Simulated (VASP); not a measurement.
# YbNi3 (Pm-3m) in VASP: notebook, part 2 of 2

VASP 6.6.1. The steps go on from the part before.

### Step 3. Single point, PBEsol, collinear spin, typed start

This run uses another cell than the first one, of 13.31 Å³/atom, 0.823 times its volume.

File INCAR:

```
SYSTEM = YbNi3
  ALGO = Normal
  EDIFF = 1E-6
  ENCUT = 520
  GGA = PS
  ISIF = 2
  ISMEAR = 0
  ISPIN = 2
  LASPH = .True.
  LCHARG = .False.
  LMAXMIX = 6
  LORBIT = 11
  LREAL = .False.
  LWAVE = .False.
  MAGMOM = 0 0.33 0.33 0.33
  NBANDS = 39
  NELM = 150
  PREC = Accurate
  SIGMA = 0.05
```

File KPOINTS:

```
k-points
0
Gamma
  8 8 8
  0 0 0
```

File POSCAR:

```
YbNi3
1.0
    3.7622038672      0.0000000000      0.0000000000
    0.0000000000      3.7622038672      0.0000000000
    0.0000000000      0.0000000000      3.7622038672
Yb Ni
1 3
Direct
    0.0000000000      0.0000000000      0.0000000000
    0.0000000000      0.5000000000      0.5000000000
    0.5000000000      0.5000000000      0.0000000000
    0.5000000000      0.0000000000      0.5000000000
```

Potentials or basis: VASP PAW PBE potentials, release 64 (Yb, Ni).

Launch:

```
$ cat potpaw_PBE.64/Yb/POTCAR potpaw_PBE.64/Ni/POTCAR > POTCAR
$ mpirun -np 1 vasp_std > vasp.out
```

OUTCAR:

```text
SYSTEM = YbNi3
   EDIFF = 1E-6
   ENCUT = 520
   GGA = PS
   ISIF = 2
   ISMEAR = 0
   ISPIN = 2
   LASPH = .True.
   LORBIT = 11
   LREAL = .False.
   NELM = 150
   PREC = Accurate

 ion  position               nearest neighbor table
   1  0.000  0.000  0.000-   2 2.66   3 2.66   4 2.66   2 2.66   4 2.66   2 2.66   3 2.66   2 2.66
                             3 2.66   4 2.66   4 2.66   3 2.66
   2  0.000  0.500  0.500-   1 2.66   3 2.66   4 2.66   1 2.66   3 2.66   1 2.66   4 2.66   1 2.66
[... 2256 lines left out ...]
     0.000000000  3.762203867  0.000000000     0.000000000  0.265801651  0.000000000
     0.000000000  0.000000000  3.762203867     0.000000000  0.000000000  0.265801651

 POSITION                                       TOTAL-FORCE (eV/Angst)
 -----------------------------------------------------------------------------------
      0.00000      0.00000      0.00000         0.000000      0.000000      0.000000
      0.00000      1.88110      1.88110         0.000000      0.000000      0.000000
      1.88110      1.88110      0.00000         0.000000      0.000000      0.000000
      1.88110      0.00000      1.88110         0.000000      0.000000      0.000000
 -----------------------------------------------------------------------------------
    total drift:                               -0.000000      0.000000      0.000000

  FREE ENERGIE OF THE ION-ELECTRON SYSTEM (eV)
  ---------------------------------------------------
  free  energy   TOTEN  =       -22.5055607055 eV

  energy  without entropy=      -22.4917380771  energy(sigma->0) =      -22.49864939

 total charge

# of ion       s       p       d       f       tot
--------------------------------------------------
    1        2.251   6.148   0.773  13.368  22.539
    2        0.503   0.384   8.392   0.000   9.278
    3        0.503   0.384   8.392   0.000   9.278
    4        0.503   0.384   8.392   0.000   9.278
--------------------------------------------------
tot          3.759   7.299  25.948  13.368  50.374

 magnetization (x)

# of ion       s       p       d       f       tot
--------------------------------------------------
    1        0.001  -0.015  -0.023   0.480   0.443
    2       -0.003  -0.006   0.300   0.000   0.291
    3       -0.003  -0.006   0.300   0.000   0.291
    4       -0.003  -0.006   0.300   0.000   0.291
--------------------------------------------------
tot         -0.008  -0.033   0.876   0.480   1.315
```

stdout:

```text
POSCAR found type information on POSCAR YbNi
 POSCAR found :  2 types and       4 ions
 scaLAPACK will be used
 -----------------------------------------------------------------------------
|                                                                             |
|                                                                             |
|     You enforced a specific xc type in the INCAR file but a different       |
|     I HOPE YOU KNOW WHAT YOU ARE DOING!                                     |
|                                                                             |
 -----------------------------------------------------------------------------

 LDA part: xc-table for (Slater+PW92), standard interpolation
 POSCAR, INCAR and KPOINTS ok, starting setup
 FFT: planning ... GRIDC
 FFT: planning ... GRID_SOFT
 FFT: planning ... GRID
 WAVECAR not read
 entering main loop
```

Wall time 5 min (1 thread of Intel Xeon Platinum 8488C (Sapphire Rapids), shared host); peak memory 0.26 GiB.

Results:

* Free energy: -22.5056 eV
* Pressure: 0.9 GPa
* Band gap on the k mesh: none (metal or under the smearing width)
* Net moment: 1.29 μB per cell
* Site moments: Yb +0.44; Ni +0.29 μB
* Valence electrons inside the program's atomic spheres: Yb 22.54; Ni 9.28

Levels at points of the mesh, in eV from the Fermi level:
Spin up:
```tsv
k point	band 25	band 26	band 27	band 28	band 29	band 30	band 31	band 32
(0.00, 0.00, 0.00)	-0.19	-0.19	-0.19	3.38	3.38	3.52	3.52	3.52
(0.50, 0.00, 0.00)	-0.51	-0.43	-0.33	-0.18	2.49	2.49	2.91	6.46
(0.50, 0.50, 0.00)	-0.53	-0.52	-0.52	-0.31	1.38	1.38	3.70	3.70
(0.50, 0.50, 0.50)	-0.33	-0.33	0.23	1.95	1.95	1.95	2.06	2.06
```
Spin down:
```csv
k point,band 24,band 25,band 26,band 27,band 28,band 29
"(0.00, 0.00, 0.00)",-0.08,0.21,0.21,0.21,3.52,3.52
"(0.50, 0.00, 0.00)",-0.13,-0.06,-0.06,0.07,0.21,2.57
"(0.50, 0.50, 0.00)",-0.26,-0.25,-0.13,-0.13,0.13,1.61
"(0.50, 0.50, 0.50)",0.02,0.02,0.02,0.36,1.95,1.95
```

Caveat: the PAW data sets were made with another functional, which shifts forces and pressure a little; spin-orbit coupling is left out, which moves the levels of the heavy elements; without U or exact exchange the f levels are misplaced, which can shift volumes. The state reached can hang on the start; a lower one may exist.

### Step 4. Single point, PBEsol, collinear spin, typed start

This run uses another cell than the first one, of 12.78 Å³/atom, 0.790 times its volume.

File INCAR:

```
PREC = Accurate
ENCUT = 520
EDIFF = 1E-6
ISMEAR = 0
SIGMA = 0.05
LREAL = F
LASPH = T
NELM = 150
ALGO = Normal
ISIF = 2
LWAVE = F
LCHARG = T
ISPIN = 2
MAGMOM = 0 0.33 0.33 0.33
LORBIT = 11
LMAXMIX = 6
GGA = PS
LELF = T
LVHAR = T
NBANDS = 39
```

File KPOINTS:

```
Automatic mesh
0
Gamma
  8 8 8
```

File POSCAR:

```
YbNi3
1.0
    3.7113570414      0.0000000000      0.0000000000
    0.0000000000      3.7113570414      0.0000000000
    0.0000000000      0.0000000000      3.7113570414
Yb Ni
1 3
Direct
    0.0000000000      0.0000000000      0.0000000000
    0.0000000000      0.5000000000      0.5000000000
    0.5000000000      0.5000000000      0.0000000000
    0.5000000000      0.0000000000      0.5000000000
```

Launch:

```
$ cat potpaw_PBE.64/Yb/POTCAR potpaw_PBE.64/Ni/POTCAR > POTCAR
$ mpirun -np 1 vasp_std > vasp.out
```

Run time: 4.8 min. Hardware: 1 thread of Intel Xeon Platinum 8488C (Sapphire Rapids), shared host; peak memory 0.25 GiB.

Results (log left out):

- Free energy: -22.4603 eV
- Pressure: 7.1 GPa
- Band gap on the k mesh: none (metal or under the smearing width)
- Net moment: 1.28 μB per cell
- Site moments: Yb +0.45; Ni +0.28 μB
- Valence electrons inside the program's atomic spheres: Yb 22.63; Ni 9.34

Levels at points of the mesh, in eV from the Fermi level:
Spin up:
```csv
k point,band 25,band 26,band 27,band 28,band 29,band 30,band 31,band 32
"(0.00, 0.00, 0.00)",-0.17,-0.17,-0.17,3.50,3.50,3.64,3.64,3.64
"(0.50, 0.00, 0.00)",-0.52,-0.44,-0.32,-0.16,2.51,2.51,2.97,6.60
"(0.50, 0.50, 0.00)",-0.55,-0.53,-0.53,-0.31,1.51,1.51,3.75,3.75
"(0.50, 0.50, 0.50)",-0.33,-0.33,0.20,2.08,2.08,2.08,2.18,2.18
```
Spin down:
| k point | band 22 | band 23 | band 24 | band 25 | band 26 | band 27 | band 28 | band 29 | band 30 | band 31 |
| --- | --- | --- | --- | --- | --- | --- | --- | --- | --- | --- |
| (0.00, 0.00, 0.00) | -0.36 | -0.36 | -0.09 | 0.22 | 0.22 | 0.22 | 3.64 | 3.64 | 3.67 | 3.67 |
| (0.50, 0.00, 0.00) | -0.26 | -0.26 | -0.13 | -0.06 | -0.06 | 0.08 | 0.22 | 2.59 | 2.59 | 3.07 |
| (0.50, 0.50, 0.00) | -0.29 | -0.28 | -0.28 | -0.26 | -0.13 | -0.13 | 0.14 | 1.73 | 1.73 | 3.83 |
| (0.50, 0.50, 0.50) | -0.29 | -0.29 | 0.01 | 0.01 | 0.01 | 0.34 | 2.09 | 2.09 | 2.09 | 2.41 |

Caveat: the PAW data sets were made with another functional, which shifts forces and pressure a little; spin-orbit coupling is left out, which moves the levels of the heavy elements; without U or exact exchange the f levels are misplaced, which can shift volumes. The state reached can hang on the start; a lower one may exist.

### Step 5. The runs side by side

```tsv
cell	gap on the mesh (eV)	pressure (GPa)	moment (μB)
Pm-3m, 16.17 Å³/atom	none	-16.8	0.00
Pm-3m, 13.31 Å³/atom	none	0.9	1.29
Pm-3m, 12.78 Å³/atom	none	7.1	1.28
```

Alike in all rows: task single point; level PBEsol; potentials or basis VASP PAW PBE potentials, release 64 (Yb, Ni); spin collinear, typed start; k mesh 8 × 8 × 8; cutoff (eV) 520; smearing gaussian 0.05 eV.

Every run on the cell as given and a fine mesh finds a metal.

Caveats: spin-orbit coupling is left out, which moves the levels of the heavy elements; without U or exact exchange the f levels are misplaced, which can shift volumes; the PAW data sets were made with another functional, which shifts forces and pressure a little (some runs); so large a pressure means that the cell lies far from this level's equilibrium, or that cutoff or potentials fall short (some runs); the potentials were made for another functional, which shifts forces and pressure (some runs).

Total energies depend on the potentials used, so only differences within one code and one set of settings carry meaning.
